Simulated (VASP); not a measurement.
```
CELL_PARAMETERS angstrom
      0.00000     2.57392     2.54958
      2.55413     0.00000     2.54958
      2.55413     2.57392     0.00000
ATOMIC_POSITIONS crystal
  Sr 0.00000 0.00000 0.00000
  O  0.49602 0.50398 0.50398
```

The base run (VASP): PBE GGA, plane waves, VASP's PBE PAW potentials (set 64). Run with 520 eV cut-off, 8×8×8 Γ-centred mesh, Gaussian smearing of 0.050 eV, potentials Sr_sv O.

One setting is varied; ΔE counts from the base run. The base run took about 30 core-seconds. The timings are rough (shared machines, no repeats); factors under 2 mean little.

Pressures at a finite cut-off, here 520 eV, hold a Pulay part, which wasn't tested here.

| setting | cost over the base run | electronic steps | ΔE (meV/atom) | pressure (GPa) |
|---|---|---|---|---|
| ISYM = 1 | within a factor of 2 | 14 | 0.0 | 4.82 |
| base run | reference | 14 | 0.0 | 4.82 |
| SYMPREC = 1E-3 | within a factor of 2 | 14 | 0.0 | 4.82 |
| ISYM = 0 | within a factor of 2 | 14 | 0.0 | 4.82 |
| ISYM = -1 | about 4 times | 14 | 0.0 | 4.82 |

Left out are runs that failed, have no time on record or changed the cell.

The compound is SrO in the rock salt structure. The cell was not relaxed at this level, it is distorted from the ideal structure.
